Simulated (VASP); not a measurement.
Method: PBE GGA, VASP's PBE PAW potentials (set 64) (plane waves; VASP).

The input files of a VASP run:

### POSCAR
```
InAs(110) slab
6.1897180
  1.0000000338   0.0000000000   0.0000000000
  0.0000000000   0.7071067896   0.0000000000
  0.0000000000   0.0000000000   5.3036747665
In As
8 8
Direct
  0.9473932066   0.0000000000   0.7193156890
  0.5199765725   0.5000000000   0.6706820486
  0.0088347510   0.0000000000   0.6003387763
  0.5062045504   0.5000000000   0.5343197195
  0.0062045504   0.0000000000   0.4656802805
  0.5088347510   0.5000000000   0.3996612237
  0.0199765725   0.0000000000   0.3293179514
  0.4473932066   0.5000000000   0.2806843110
  0.2695155084   0.0000000000   0.6664985637
  0.7368618163   0.5000000000   0.7415983111
  0.2554216522   0.0000000000   0.5331125143
  0.7557919427   0.5000000000   0.6013726184
  0.2557919427   0.0000000000   0.3986273816
  0.7554216522   0.5000000000   0.4668874857
  0.2368618163   0.0000000000   0.2584016889
  0.7695155084   0.5000000000   0.3335014363
```

**INCAR**
```
SIGMA=0.05
LWAVE=.FALSE.
LVHAR=.TRUE.
DIPOL=0.5 0.5 0.5
SYSTEM=InAs(110) slab
LCHARG=.FALSE.
ENCUT=400
LDIPOL=.TRUE.
LORBIT=11   ! lm-projected
LASPH=.TRUE.   ! aspherical one-centre terms
IDIPOL=3
ALGO=Normal
PREC=Normal
LREAL=.FALSE.   ! projection in real space or not
NELMIN=4
LMAXMIX=4   ! l cut-off of mixed one-centre charges
EDIFF=1E-6
NELM=100   ! most electronic steps
ISMEAR=0   ! Gaussian
GGA=PE
```

File KPOINTS:
```
Automatic mesh
0
Gamma
4 5 1
0 0 0
```

POTCAR, in this order: In_d As (PBE.64 set). Program: vasp_std. Read from the step before: WAVECAR.

The run wrote:

### OSZICAR
```
       N       E                     dE             d eps       ncg     rms          rms(c)
DAV:   1    -0.601678032267E+02   -0.60168E+02   -0.22961E-05  1748   0.119E-01    0.572E-03
DAV:   2    -0.601677989418E+02    0.42849E-05   -0.97357E-06  1494   0.815E-02    0.352E-03
DAV:   3    -0.601677991165E+02   -0.17462E-06   -0.43092E-06  1564   0.154E-02    0.488E-03
DAV:   4    -0.601677992929E+02   -0.17643E-06   -0.15353E-06   976   0.757E-03
   1 F= -.60167799E+02 E0= -.60167799E+02  d E =-.399852E-06
```

### OUTCAR
```
------------------------ aborting loop because EDIFF is reached ----------------------------------------
  FORCE on cell =-STRESS in cart. coord.  units (eV):
  Direction    XX          YY          ZZ          XY          YZ          ZX
  --------------------------------------------------------------------------------------
  Total       -1.3361146     -1.8615881     -0.7509155      0.0000000      0.0000000      0.0000000
  in kB       -2.4070206     -3.3536651     -1.3527799      0.0000000      0.0000000      0.0000000
  external PRESSURE =      -2.3711552 kB  Pullay stress =       0.0000000 kB
  volume of cell :      889.35
      direct lattice vectors                 reciprocal lattice vectors
     6.189718209  0.000000000  0.000000000     0.161558243  0.000000000  0.000000000
     0.000000000  4.376791623  0.000000000     0.000000000  0.228477864  0.000000000
     0.000000000  0.000000000 32.828251169     0.000000000  0.000000000  0.030461568
  FREE ENERGIE OF THE ION-ELECTRON SYSTEM (eV)
  ---------------------------------------------------
  free  energy   TOTEN  =       -60.1677992929 eV

  energy  without entropy=      -60.1677988930  energy(sigma->0) =      -60.16779909

 total charge

# of ion       s       p       d       tot
------------------------------------------
    1        0.913   0.591   9.867  11.371
    2        0.847   0.667   9.879  11.394
    3        0.850   0.661   9.878  11.388
    4        0.850   0.660   9.879  11.389
    5        0.850   0.660   9.879  11.389
    6        0.850   0.661   9.878  11.388
    7        0.847   0.667   9.879  11.394
    8        0.913   0.591   9.867  11.371
    9        1.228   1.523   0.019   2.770
   10        1.270   1.436   0.018   2.723
   11        1.226   1.521   0.018   2.766
   12        1.227   1.518   0.018   2.763
   13        1.227   1.518   0.018   2.763
   14        1.226   1.521   0.018   2.766
   15        1.270   1.436   0.018   2.723
   16        1.228   1.523   0.019   2.770
--------------------------------------------------
tot         16.822  17.152  79.153 113.128
```
(Selected blocks of OUTCAR.)

The run did not end as a converged relaxation.

The cell is a thin slab with vacuum, built from InAs (zinc blende): (110) face.
